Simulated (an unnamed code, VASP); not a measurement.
# One calculation of BaBr, two programs

```xyz
2
Lattice="3.3205 0.0000 0.0000 0.0000 4.2733 0.0000 0.0000 0.0000 4.9830" Properties=species:S:1:pos:R:3 pbc="T T T"
Ba    0.0000    2.1367    0.0000
Br    1.6602    0.0000    0.0000
```

Alike in both runs: task relaxation of cell and atoms; functional PBE; k mesh 6 × 4 × 4; occupations gaussian, width 0.1 eV; no spin polarisation.

|  | VASP | unnamed code |
| --- | --- | --- |
| version | VASP 6.6.1 | unnamed code |
| potentials or method | VASP PAW PBE potentials, release 64 (Ba_sv, Br) | scalar-relativistic, plane waves, PAW |
| plane-wave cutoff (eV) | 600 | 420 |
| valence electrons in the cell | 17 | 17 |

```tsv
	VASP	unnamed code	unnamed code less VASP
gap on the k mesh at the Fermi level, each at its own relaxed structure (eV)	none	none	-
relaxed volume (Å³/atom)	50.50	49.54	-0.951
relaxed cell length with the largest relative difference (Å)	4.533	4.384	-0.1483
energy change over the relaxation (meV/atom)	-1556	-1417	+139.9
```

A gap of «none» marks a metal or a gap that the smearing closes.

Caveats: the k mesh is coarse (spacing up to 0.37 Å⁻¹), so the values aren't converged; the volume moved by over 15 % (VASP); an odd number of electrons without spin polarisation forces a metal; a magnetic or distorted state may lie lower. Spin-orbit coupling is left out, which matters for the levels of Ba.

Run times:

- unnamed code: 49 s of wall time on 1 thread of an Intel Xeon Platinum 8259CL (Skylake/Cascade Lake), started by `dft run input.yaml --threads 1 --pin off --max-ram 2560MiB --backend cpu --events-out ev --progress --plain --runs-dir out`.

Each time is that of a single run on a shared host, so it is rough. The unnamed code's time covers its whole relaxation, of 11 steps. The unnamed code was a development build. These times show the scale of the cost.
